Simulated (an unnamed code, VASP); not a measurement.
# Cu8Cl (Cl/Cu(110)) in two plane-wave programs, part 2 of 3

One calculation is typed for both programs; each brings its own data sets. How far apart do they land? Of the first pair: The structure shown is the start of the unnamed-code relaxation below; VASP solves that cell, so the two are compared at the walk's first step.

VASP 6.6.1 and the unnamed code.

So far: The structure; the unnamed code: relaxation, PBE.

### Step 3. VASP: single point, PBE, start cell, pair 1

Level of this step: PBE, no spin polarisation; plane waves and PAW (Cu, Cl) (VASP).

The same cell, functional, mesh and smearing now go to VASP, with its own data sets.

Lines of VASP's logs that name or quote its potential files are left out.

INCAR

```
SYSTEM = Cu8Cl
PREC = Accurate
ENCUT = 520
EDIFF = 1E-06
NELM = 120
ISMEAR = -1
SIGMA = 0.1
LREAL = .FALSE.
ALGO = Normal
GGA = PE
NBANDS = 117
LASPH = .TRUE.
LORBIT = 11
LWAVE = .FALSE.
LCHARG = .FALSE.
ISIF = 2
LDIPOL = .TRUE.
IDIPOL = 3
DIPOL = 0.5 0.5 0.494
LVHAR = .TRUE.
GGA_COMPAT = .FALSE.
NELMDL = -8
KPAR = 4
```

POSCAR

```
Cu8Cl
1.0
    7.2200000000      0.0000000000      0.0000000000
    0.0000000000      5.1053109602      0.0000000000
    0.0000000000      0.0000000000     22.7552629733
Cu Cl
16 2
Direct
    0.2500000000      0.2500000509      0.3955128979
    0.0000000000      0.0000000979      0.4516022518
    0.2500000000      0.2500000509      0.5110332504
    0.0000000000      0.0000000979      0.5622893049
    0.2500000000      0.7500000509      0.3955128979
    0.0000000000      0.5000000039      0.4516022518
    0.2500000000      0.7500000509      0.5110332504
    0.0000000000      0.5000000039      0.5622893049
    0.7500000000      0.2500000509      0.3955128979
    0.5000000000      0.0000000979      0.4516022518
    0.7500000000      0.2500000509      0.5110332504
    0.5000000000      0.0000000979      0.5622893049
    0.7500000000      0.7500000509      0.3955128979
    0.5000000000      0.5000000039      0.4516022518
    0.7500000000      0.7500000509      0.5110332504
    0.5000000000      0.5000000039      0.5622893049
    0.2500000000      0.2500000509      0.6044871033
    0.7500000000      0.2500000509      0.6044871033
```

KPOINTS

```
Automatic mesh
0
Gamma
6 6 1
0 0 0
```

PAW data sets: Cu and Cl (PBE family, release 64).

Started as:

```sh
mpirun -np 4 vasp_std
```

Numbers of over 12 decimals in the logs are rounded to 6 here.

Log:

```text
[banner, memory and clock lines left out]
running    4 mpi-ranks, on    1 nodes
 distrk:  each k-point on    1 cores,    4 groups
 distr:  one band on    1 cores,    1 groups

 POSCAR found type information on POSCAR CuCl
 POSCAR found :  2 types and      18 ions
|                                                                             |
|               ----> ADVICE to this user running VASP <----                  |
|                                                                             |
|     You have a (more or less) 'large supercell' and for larger cells it     |
|     might be more efficient to use real-space projection operators.         |
|     Therefore, try LREAL= Auto in the INCAR file.                           |
|     Mind: For very accurate calculation, you might also keep the            |
|     reciprocal projection scheme (i.e. LREAL=.FALSE.).                      |
|                                                                             |

 LDA part: xc-table for (Slater+PW92), standard interpolation
 POSCAR, INCAR and KPOINTS ok, starting setup
 FFT: planning ... GRIDC
 FFT: planning ... GRID_SOFT
 FFT: planning ... GRID
 WAVECAR not read
 entering main loop
       N       E                     dE             d eps       ncg     rms          rms(c)
DAV:   1     0.176082990136E+04    0.17608E+04   -0.76547E+04  3744   0.171E+03
DAV:   2     0.179298605726E+03   -0.15815E+04   -0.15198E+04  3744   0.400E+02
DAV:   3    -0.390488235462E+02   -0.21835E+03   -0.20565E+03  4706   0.195E+02
DAV:   4    -0.684604927304E+02   -0.29412E+02   -0.27747E+02  5824   0.679E+01
DAV:   5    -0.696425349641E+02   -0.11820E+01   -0.11747E+01  5664   0.186E+01
DAV:   6    -0.696632316290E+02   -0.20697E-01   -0.20681E-01  5808   0.199E+00
DAV:   7    -0.696638708284E+02   -0.63920E-03   -0.63910E-03  5779   0.407E-01
DAV:   8    -0.696638980737E+02   -0.27245E-04   -0.27243E-04  5832   0.754E-02    0.299E+01
DAV:   9    -0.628761993845E+02    0.67877E+01   -0.13110E+02  4424   0.122E+02    0.164E+01
DAV:  10    -0.582507351763E+02    0.46255E+01   -0.32892E+01  4515   0.882E+01    0.684E+00
DAV:  11    -0.583313348984E+02   -0.80600E-01   -0.62362E+00  5017   0.714E+01    0.613E+00
DAV:  12    -0.582572900908E+02    0.74045E-01   -0.30166E+00  5928   0.418E+01    0.305E+00
DAV:  13    -0.580824057199E+02    0.17488E+00   -0.11387E+00  5642   0.216E+01    0.201E+00
DAV:  14    -0.580546402854E+02    0.27765E-01   -0.50319E-01  4536   0.972E+00    0.100E+00
[...]
DAV:  25    -0.580554113236E+02   -0.78763E-04   -0.21749E-05  5587   0.676E-02    0.725E-03
DAV:  26    -0.580555951914E+02   -0.18387E-03   -0.10505E-05  4448   0.385E-02    0.429E-03
DAV:  27    -0.580556646240E+02   -0.69433E-04   -0.33003E-06  2755   0.175E-02    0.323E-03
DAV:  28    -0.580557041542E+02   -0.39530E-04   -0.39748E-06  3214   0.165E-02    0.321E-03
DAV:  29    -0.580557155151E+02   -0.11361E-04   -0.12118E-06  2693   0.157E-02    0.155E-03
DAV:  30    -0.580557190746E+02   -0.35595E-05   -0.50868E-07  2435   0.582E-03    0.893E-04
DAV:  31    -0.580557214619E+02   -0.23874E-05   -0.18985E-07  2424   0.363E-03    0.744E-04
DAV:  32    -0.580557224556E+02   -0.99371E-06   -0.99965E-08  2408   0.299E-03
   1 F= -.58055722E+02 E0= -.57966956E+02  d E =-.177533E+00
```

OUTCAR, selected parts (step 3):

```text
ion  position               nearest neighbor table
   1  0.250  0.250  0.396-   5 2.55   5 2.55   6 2.55  10 2.55  14 2.55   2 2.55   3 2.63
   2  0.000  0.000  0.452-   4 2.52   6 2.55   1 2.55   9 2.55   5 2.55  13 2.55   6 2.55   3 2.59
                            11 2.59  15 2.59   7 2.59
   3  0.250  0.250  0.511-  17 2.13   8 2.50  12 2.50  16 2.50   4 2.50   7 2.55   7 2.55  14 2.59
                             6 2.59  10 2.59   2 2.59   1 2.63
   4  0.000  0.000  0.562-  17 2.41  18 2.41   3 2.50  11 2.50   7 2.50  15 2.50   2 2.52   8 2.55
                             8 2.55
   5  0.250  0.750  0.396-   1 2.55   1 2.55   6 2.55  10 2.55  14 2.55   2 2.55   7 2.63
   6  0.000  0.500  0.452-   8 2.52   2 2.55   1 2.55   9 2.55   5 2.55  13 2.55   2 2.55  11 2.59
                             3 2.59   7 2.59  15 2.59
   7  0.250  0.750  0.511-   4 2.50   8 2.50  12 2.50  16 2.50   3 2.55   3 2.55   6 2.59  14 2.59
                             2 2.59  10 2.59   5 2.63
   8  0.000  0.500  0.562-  17 2.41  18 2.41   3 2.50  11 2.50   7 2.50  15 2.50   6 2.52   4 2.55
                             4 2.55
   9  0.750  0.250  0.396-  13 2.55  13 2.55  10 2.55   2 2.55  14 2.55   6 2.55  11 2.63
  10  0.500  0.000  0.452-  12 2.52  14 2.55   1 2.55   9 2.55  13 2.55   5 2.55  14 2.55   3 2.59
                            11 2.59  15 2.59   7 2.59
  11  0.750  0.250  0.511-  18 2.13   8 2.50  12 2.50  16 2.50   4 2.50  15 2.55  15 2.55   2 2.59
                            10 2.59   6 2.59  14 2.59   9 2.63
  12  0.500  0.000  0.562-  17 2.41  18 2.41   3 2.50  11 2.50   7 2.50  15 2.50  10 2.52  16 2.55
                            16 2.55
  13  0.750  0.750  0.396-   9 2.55   9 2.55   2 2.55  10 2.55  14 2.55   6 2.55  15 2.63
  14  0.500  0.500  0.452-  16 2.52  10 2.55   1 2.55   9 2.55  13 2.55   5 2.55  10 2.55   3 2.59
                            11 2.59  15 2.59   7 2.59
  15  0.750  0.750  0.511-   4 2.50   8 2.50  12 2.50  16 2.50  11 2.55  11 2.55   2 2.59  14 2.59
                            10 2.59   6 2.59  13 2.63
  16  0.500  0.500  0.562-  17 2.41  18 2.41   3 2.50  11 2.50   7 2.50  15 2.50  14 2.52  12 2.55
                            12 2.55
  17  0.250  0.250  0.604-   3 2.13   4 2.41   8 2.41  12 2.41  16 2.41
  18  0.750  0.250  0.604-  11 2.13   8 2.41   4 2.41  12 2.41  16 2.41

  LATTYP: Found a simple orthorhombic cell.
 ALAT       =     5.1053109602
 B/A-ratio  =     1.4142135624
 C/A-ratio  =     4.4571747247

 Subroutine GETGRP returns: Found  4 space group operations
 (whereof  2 operations were pure point group operations)

The static configuration has the point symmetry C_1h.
 The point group associated with its full space group is C_2v.

 Found     16 irreducible k-points:

   k-points           NKPTS =     16   k-points in BZ     NKDIM =     16   number of bands    NBANDS=    117

   dimension x,y,z NGX =    54 NGY =   40 NGZ =  180
   dimension x,y,z NGXF=   108 NGYF=   80 NGZF=  360

   ENCUT  =  520.0 eV  38.22 Ry    6.18 a.u.  13.42  9.49 42.31*2*pi/ulx,y,z

   NELECT =     190.0000    total number of electrons

 k-points in reciprocal lattice and weights: Automatic mesh
   0.00000000  0.00000000  0.00000000       0.028
   0.16666667  0.00000000  0.00000000       0.056
   0.33333333  0.00000000  0.00000000       0.056
   0.50000000  0.00000000  0.00000000       0.028
   0.00000000  0.16666667  0.00000000       0.056
   0.16666667  0.16666667  0.00000000       0.111
   0.33333333  0.16666667  0.00000000       0.111
   0.50000000  0.16666667  0.00000000       0.056
   0.00000000  0.33333333  0.00000000       0.056
[...]
0.33333333  0.50000000  0.00000000       0.056
   0.50000000  0.50000000  0.00000000       0.028

 dipolmoment           0.000000      0.000000     -0.080510 electrons x Angstroem

 average (electrostatic) potential at core
       1 -71.8554       2 -72.3150       3 -72.7087       4 -72.4517       5 -71.8513
       6 -72.3150       7 -72.4079       8 -72.4517       9 -71.8554      10 -72.3150
      11 -72.7087      12 -72.4517      13 -71.8513      14 -72.3150      15 -72.4079
      16 -72.4517      17 -98.9307      18 -98.9307

 E-fermi :  -1.0746

 k-point     1 :       0.0000    0.0000    0.0000
  band No.  band energies     occupation
    ...
     91      -2.4575      2.00000
     92      -2.4189      2.00000
     93      -1.9539      1.99970
     94      -1.5571      1.98408
     95      -1.0968      1.11070
     96      -0.8680      0.22490
     97      -0.5531      0.01082
     98      -0.3218      0.00108
     99      -0.0176      0.00005
    100       0.2470      0.00000
    ...

 k-point     2 :       0.1667    0.0000    0.0000
  band No.  band energies     occupation
    ...
     91      -2.4705      2.00000
     92      -2.3833      2.00000
     93      -1.8597      1.99922
     94      -1.4994      1.97182
     95      -1.0488      0.87170
     96      -0.7900      0.10984
     97      -0.6841      0.03949
     98      -0.1398      0.00017
     99      -0.0047      0.00005
    100       0.3864      0.00000
    ...

 k-point     3 :       0.3333    0.0000    0.0000
  band No.  band energies     occupation
    ...
     90      -2.5242      2.00000
     91      -2.3120      1.99999
     92      -2.3036      1.99999
     93      -1.5148      1.97581
     94      -1.3581      1.88909
     95      -0.9240      0.36316
     96      -0.9123      0.32972
     97      -0.5558      0.01111
     98      -0.4121      0.00265
     99       0.3048      0.00000
    ...

  Total        1.0858330      2.0494758     11.4500556      0.0000000      0.0000000      0.0000000
  in kB        2.0741128      3.9148229     21.8714170      0.0000000      0.0000000      0.0000000
  external PRESSURE =       9.2867842 kB  Pullay stress =       0.0000000 kB

  energy-cutoff  :      520.00
  volume of cell :      838.77
      direct lattice vectors                 reciprocal lattice vectors
     7.220000000  0.000000000  0.000000000     0.138504155  0.000000000  0.000000000
     0.000000000  5.105310960  0.000000000     0.000000000  0.195874455  0.000000000
     0.000000000  0.000000000 22.755262973     0.000000000  0.000000000  0.043945878

 POSITION                                       TOTAL-FORCE (eV/Angst)
 -----------------------------------------------------------------------------------
      1.80500      1.27633      9.00000        -0.000000     -0.000000      0.500270
      0.00000      0.00000     10.27633        -0.000000     -0.015541     -0.422097
      1.80500      1.27633     11.62870        -0.000000      0.000000     -2.499369
      0.00000      0.00000     12.79504        -0.000000     -0.934904     -0.153405
      1.80500      3.82898      9.00000        -0.000000      0.000000      0.279128
      0.00000      2.55266     10.27633        -0.000000      0.015541     -0.422097
      1.80500      3.82898     11.62870        -0.000000     -0.000000     -0.450629
      0.00000      2.55266     12.79504        -0.000000      0.934904     -0.153405
      5.41500      1.27633      9.00000         0.000000     -0.000000      0.500270
      3.61000      0.00000     10.27633        -0.000000     -0.015541     -0.422097
      5.41500      1.27633     11.62870         0.000000      0.000000     -2.499369
      3.61000      0.00000     12.79504         0.000000     -0.934904     -0.153405
      5.41500      3.82898      9.00000        -0.000000      0.000000      0.279128
      3.61000      2.55266     10.27633         0.000000      0.015541     -0.422097
      5.41500      3.82898     11.62870         0.000000     -0.000000     -0.450629
      3.61000      2.55266     12.79504        -0.000000      0.934904     -0.153405
      1.80500      1.27633     13.75526         0.000000      0.000000      3.321605
      5.41500      1.27633     13.75526         0.000000      0.000000      3.321605
 -----------------------------------------------------------------------------------
    total drift:                                0.000000     -0.000000      0.001331

  FREE ENERGIE OF THE ION-ELECTRON SYSTEM (eV)
  ---------------------------------------------------
  free  energy   TOTEN  =       -58.0557224556 eV

  energy  without entropy=      -57.8781890895  energy(sigma->0) =      -57.96695577

 vacuum level on the upper side and lower side of the slab         3.007         3.402

 total charge
# of ion       s       p       d       tot
------------------------------------------
    1        0.428   0.227   9.215   9.870
    2        0.440   0.352   9.171   9.963
    3        0.441   0.435   9.232  10.109
    4        0.413   0.316   9.255   9.983
    5        0.440   0.216   9.220   9.876
    6        0.440   0.352   9.171   9.963
    7        0.442   0.358   9.186   9.987
    8        0.413   0.316   9.255   9.983
    9        0.428   0.227   9.215   9.870
   10        0.440   0.352   9.171   9.963
   11        0.441   0.435   9.232  10.109
   12        0.413   0.316   9.255   9.983
   13        0.440   0.216   9.220   9.876
   14        0.440   0.352   9.171   9.963
   15        0.442   0.358   9.186   9.987
   16        0.413   0.316   9.255   9.983
   17        1.606   3.497   0.000   5.103
   18        1.606   3.497   0.000   5.103
--------------------------------------------------
tot         10.124  12.140 147.413 169.677

[... 3 further parts left out ...]
```

This run has no spin polarisation, so a moment on Cu, if there is one, isn't seen.

### Step 4. Side by side

Known differences besides the potentials themselves: the data sets hold 318 valence electrons in the unnamed code (on its default PAW (the set named soft_2) files) and 190 in VASP; the cutoff is 420 eV in the unnamed code and 520 eV in VASP. Total energies have different zeros and are not compared.

Forces on 8 of the 18 atoms, those with the largest forces and the largest differences (eV/Å; atoms numbered as in POSCAR):

```csv
atom,"unnamed code x, y, z","VASP x, y, z"
Cu3,"0.000, 0.000, -2.475","0.000, 0.000, -2.499"
Cu5,"0.000, 0.000, 0.309","0.000, 0.000, 0.279"
Cu8,"0.000, 0.927, -0.167","0.000, 0.935, -0.153"
Cu11,"0.000, 0.000, -2.475","0.000, 0.000, -2.499"
Cu12,"0.000, -0.927, -0.167","0.000, -0.935, -0.153"
Cu16,"0.000, 0.927, -0.167","0.000, 0.935, -0.153"
Cl17,"0.000, 0.000, 3.280","0.000, 0.000, 3.322"
Cl18,"0.000, 0.000, 3.280","0.000, 0.000, 3.322"
```

The forces differ by 13 meV/Å r.m.s., which is 1.5 % of the r.m.s. force of 0.860 eV/Å (both taken over all components). Where the cell holds vacuum, a pressure given here is an average over it and none of the material.

### Step 5. The unnamed code: relaxation, PBE

This run makes the geometry at which the two programs are then compared.

The structure compared here is the end of the unnamed-code relaxation.

This is the run of step 2 again, met here at its other cell.

[end of part 2 of 3]

[Lines on the potential files, build, host, timing and source positions are cut from VASP's logs without a mark.]

[Logs are printed without paths, hosts, clocks, repeated set-up lines and the standing remarks that a program may print on its own settings, such as how far it seeks lower states.]

[Hosts, paths, dates, database ids (printed as entryN), source tags and the programs' standing remarks are cut or masked in the printed files.]

[VASP runs that did not converge can be left out without a line of their own.]
